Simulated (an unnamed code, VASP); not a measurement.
# Cross-check of Hf2GeO6 (amorphous 67HfO2-33GeO2 (mol %)) between VASP and the unnamed code, part 3 of 3

Aim: how closely do two programs agree when they are given the same cell, functional and k mesh? Of the first pair: The structure shown is the start of the unnamed-code relaxation below; VASP solves that cell, so the two are compared at the walk's first step.

VASP 6.6.1 and the unnamed code.

So far. Step 3 (VASP: single point, PBE, start cell, pair 1): The run ends at a pressure of 21.41 GPa, with forces up to 1.5 eV/Å. Step 6 (VASP: single point, PBE, relaxed atoms in a fixed cell …): The run ends at a pressure of 7.86 GPa, with forces up to 0.20 eV/Å.

**9. VASP: single point, PBE, relaxed atoms in a fixed cell, pair 3**

Level of this step: PBE; plane waves and PAW (Hf_pv, Ge_d, O) (VASP).

The same cell, functional, mesh and smearing now go to VASP, with its own data sets.

INCAR reads:

```
SYSTEM = Hf2GeO6
PREC = Accurate
ENCUT = 600
EDIFF = 1E-06
NELM = 120
ISMEAR = 0
SIGMA = 0.025
LREAL = Auto
ALGO = Normal
GGA = PE
NBANDS = 336
LASPH = .TRUE.
LORBIT = 11
LWAVE = .FALSE.
LCHARG = .FALSE.
ISIF = 2
GGA_COMPAT = .FALSE.
EFERMI = MIDGAP
NCORE = 2
```

POSCAR reads:

```
Hf2GeO6
1.0
   10.2203800000     -0.2982000000     -0.1751200000
   -0.2982000000      9.3405000000     -0.1098400000
   -0.1751200000     -0.1098400000      9.9228000000
Hf Ge O
16 8 48
Direct
    0.7903200000      0.8410900000      0.2134400000
    0.4998600000      0.6238400000      0.7028000000
    0.7580000000      0.3604000000      0.7062000000
    0.2930600000      0.9139300000      0.8500400000
    0.4827600000      0.3231900000      0.9096900000
    0.8476300000      0.2004800000      0.3771000000
    0.5229200000      0.6922000000      0.3310900000
    0.4712700000      0.0998900000      0.6371900000
    0.7637300000      0.6494800000      0.9339300000
    0.1744600000      0.8195300000      0.2220200000
    0.0029300000      0.1421800000      0.7190800000
    0.4766600000      0.2689700000      0.2802200000
    0.0751800000      0.5168600000      0.3952400000
    0.1992700000      0.1819000000      0.4336100000
    0.9886000000      0.9271500000      0.9741900000
    0.7188800000      0.4412800000      0.1941500000
    0.7447900000      0.8870300000      0.6798900000
    0.0094300000      0.6310300000      0.7458500000
    0.2232100000      0.4200900000      0.1284300000
    0.2267800000      0.4318700000      0.6817100000
    0.8078900000      0.6165500000      0.4980300000
    0.1476600000      0.8753600000      0.5527700000
    0.4642800000      0.9312700000      0.1334900000
    0.9264200000      0.2965500000      0.0248000000
    0.0960300000      0.3458700000      0.0275700000
    0.1725400000      0.2503000000      0.6451600000
    0.3923800000      0.4271500000      0.7335700000
    0.8696100000      0.5249300000      0.3465900000
    0.3544600000      0.4235500000      0.0220900000
    0.1981800000      0.0034300000      0.3273000000
    0.6896300000      0.6432900000      0.1288500000
    0.1175800000      0.0354400000      0.8394000000
    0.9749200000      0.5574400000      0.5691900000
    0.4090300000      0.0979400000      0.1729200000
    0.0415500000      0.2959700000      0.3880700000
    0.2732400000      0.3187000000      0.2734500000
    0.4723300000      0.6864500000      0.5147100000
    0.8588700000      0.2916200000      0.1950800000
    0.8468100000      0.5444700000      0.7722800000
    0.9015000000      0.2789500000      0.8376800000
    0.1279300000      0.5080700000      0.7993800000
    0.8456700000      0.0028800000      0.3381100000
    0.1215100000      0.7847200000      0.7052700000
    0.7154700000      0.7232500000      0.3802000000
    0.7871700000      0.8602100000      0.0111000000
    0.8651600000      0.9876100000      0.7771700000
    0.6839500000      0.4996500000      0.5668800000
    0.9844800000      0.8240300000      0.1705800000
    0.1272700000      0.7463300000      0.4194000000
    0.3042800000      0.9605100000      0.6109700000
    0.5967800000      0.2412600000      0.7442100000
    0.8552700000      0.7816600000      0.5925500000
    0.2301900000      0.4911700000      0.5154500000
    0.4075000000      0.2023500000      0.4705700000
    0.1632900000      0.5753100000      0.2144100000
    0.0549400000      0.0307000000      0.5395800000
    0.5857800000      0.3022800000      0.0848500000
    0.6071100000      0.4979800000      0.8572300000
    0.1920100000      0.8749100000      0.0245800000
    0.4621900000      0.8969800000      0.9642700000
    0.9640200000      0.7204000000      0.8992800000
    0.5999200000      0.9008500000      0.2400600000
    0.3667300000      0.7322600000      0.7749700000
    0.5235000000      0.4871400000      0.2791800000
    0.3737500000      0.7830000000      0.2186200000
    0.9394200000      0.1096000000      0.0419200000
    0.8332500000      0.4631200000      0.0258900000
    0.6641900000      0.2693700000      0.3517500000
    0.6196300000      0.9791500000      0.5998900000
    0.8553500000      0.2324900000      0.5841300000
    0.3908800000      0.1214800000      0.8245000000
    0.6586000000      0.7563100000      0.7766800000
```

KPOINTS reads:

```
Automatic mesh
0
Gamma
1 1 1
0 0 0
```

PAW data sets: Hf_pv, Ge_d and O (PBE family, release 64).

Launch:

```console
mpirun -np 8 vasp_gam
```

Numbers of over 12 decimals in the logs are rounded to 6 here.

What it wrote:

```text
[... set-up lines as in an earlier step ...]
 entering main loop
       N       E                     dE             d eps       ncg     rms          rms(c)
DAV:   1     0.156211761849E+05    0.15621E+05   -0.25426E+05  1000   0.355E+03
DAV:   2     0.305691227175E+04   -0.12564E+05   -0.11538E+05   728   0.114E+03
DAV:   3    -0.314858512118E+03   -0.33718E+04   -0.31886E+04   752   0.356E+02
DAV:   4    -0.721102531616E+03   -0.40624E+03   -0.39793E+03   784   0.140E+02
[...]
DAV:  15    -0.631714338886E+03   -0.24810E-04   -0.13069E-04   880   0.347E-02    0.254E-02
DAV:  16    -0.631714351074E+03   -0.12188E-04   -0.30437E-05   824   0.147E-02    0.191E-02
DAV:  17    -0.631714352069E+03   -0.99490E-06   -0.63430E-06   720   0.868E-03
   1 F= -.63171435E+03 E0= -.63171435E+03  d E =0.000000E+00
```

From OUTCAR (step 9):

```text
 POSITION                                       TOTAL-FORCE (eV/Angst)
 -----------------------------------------------------------------------------------
      7.78918      7.59708      1.88714        -0.059920      0.016402     -0.028247
      4.79966      5.60072      6.81769        -0.012390      0.027613      0.049931
      7.51591      3.06271      6.83515         0.037751      0.048459      0.034676
      2.57379      8.35580      8.28307         0.026442     -0.012439      0.050622
      4.67831      2.77488      8.90663         0.011672      0.108423     -0.034237
      8.53728      1.57840      3.57143         0.015073      0.068358     -0.064374
      5.08005      6.27319      3.11773         0.083653      0.017679      0.005491
      4.67519      0.72250      6.22921        -0.023905      0.001757      0.061178
      7.44839      5.73614      9.06212         0.052514     -0.048659     -0.019241
      1.49978      7.57841      2.08249        -0.044198      0.006430      0.007320
     -0.13838      1.24817      7.11916        -0.026069     -0.080101      0.008028
      4.74237      2.33939      2.66755        -0.004379      0.029416     -0.017691
      0.54503      4.76190      3.85195        -0.000218      0.032133      0.100057
      1.90644      1.59199      4.24775        -0.026440     -0.010543     -0.043683
[...]
-----------------------------------------------------------------------------------
    total drift:                                0.003600      0.004667     -0.000072

  FREE ENERGIE OF THE ION-ELECTRON SYSTEM (eV)
  ---------------------------------------------------
  free  energy   TOTEN  =      -631.7143520688 eV

  energy  without entropy=     -631.7143520688  energy(sigma->0) =     -631.71435207
```

The run ends at a pressure of 3.42 GPa, with forces up to 0.19 eV/Å.

**10. Differences**

What differs besides the data sets and the points named for the pairs above, as far as they apply: the data sets hold 816 valence electrons in the unnamed code (on its PAW soft_1 files) and 560 in VASP. Total energies have different zeros and are not compared.

Compared:

```csv
quantity,unnamed code,VASP,difference
pressure (GPa),5.41,3.42,+2.00
gap on the k mesh (eV),3.383,3.354,+0.029
```

Forces on 7 of the 72 atoms, those with the largest forces and the largest differences (eV/Å; atoms numbered as in POSCAR):

```csv
atom,"unnamed code x, y, z","VASP x, y, z"
O38,"-0.004, -0.005, 0.012","-0.118, 0.025, 0.147"
O40,"-0.002, 0.005, -0.006","-0.023, -0.040, -0.174"
O45,"0.000, -0.008, -0.004","0.111, -0.123, 0.078"
O53,"0.001, 0.001, -0.002","-0.140, 0.004, -0.083"
O61,"-0.006, 0.004, 0.003","-0.094, 0.125, 0.064"
O66,"0.002, -0.013, 0.003","0.067, -0.151, -0.076"
O67,"0.004, 0.002, -0.004","-0.120, 0.104, 0.049"
```

The forces differ by 60 meV/Å r.m.s., where the r.m.s. force is 0.006 eV/Å in the unnamed code and 0.061 eV/Å in VASP: the atoms lie near their places of rest in the unnamed code, so a percentage would say little (all taken over all components). A gap on the mesh is an upper bound, since the band edges may lie between its points; neither run holds spin-orbit coupling, which can move the band edges of a compound of Hf.

**11. Results**

* r.m.s. force difference (single point, PBE, start cell, pair 1): 12 % of the r.m.s. force
* r.m.s. force difference (single point, PBE, relaxed atoms in a fixed cell, pair 2): 62 meV/Å
* difference in pressure (single point, PBE, relaxed atoms in a fixed cell, pair 2): 2.1 GPa
* r.m.s. force difference (single point, PBE, relaxed atoms in a fixed cell, pair 3): 60 meV/Å
* difference in pressure (single point, PBE, relaxed atoms in a fixed cell, pair 3): 2.0 GPa

What this shows: The r.m.s. force difference is 62 meV/Å (single point, PBE, relaxed atoms in a fixed cell, pair 2), beyond the 12 meV/Å picked in this series as the mark of a large difference. The data sets hold unlike numbers of valence electrons (816 in the unnamed code and 560 in VASP), so part of the differences may come from the potentials. What causes the difference of the single point, PBE, start cell, pair 1 pair stays open here. By the marks of this series, far apart in the single point, PBE, relaxed atoms in a fixed cell, pair 2 pair: the r.m.s. force difference, 62 meV/Å and the difference in pressure, 2.1 GPa. What causes the difference of the single point, PBE, relaxed atoms in a fixed cell, pair 2 pair stays open here. By the marks of this series, far apart in the single point, PBE, relaxed atoms in a fixed cell, pair 3 pair: the r.m.s. force difference, 60 meV/Å and the difference in pressure, 2.0 GPa. What causes the difference of the single point, PBE, relaxed atoms in a fixed cell, pair 3 pair stays open here. 1 further pair of this series is not shown here. Such differences can come from data sets, numerical settings and the points named under the comparisons, not from the functional's error against experiment.

[Lines on the potential files, build, host, timing and source positions are cut from VASP's logs without a mark.]

[Logs are printed without paths, hosts, clocks, repeated set-up lines and the standing remarks that a program may print on its own settings, such as how far it seeks lower states.]

[Hosts, paths, dates, database ids (printed as entryN), source tags and the programs' standing remarks are cut or masked in the printed files.]

[VASP runs that did not converge can be left out without a line of their own.]
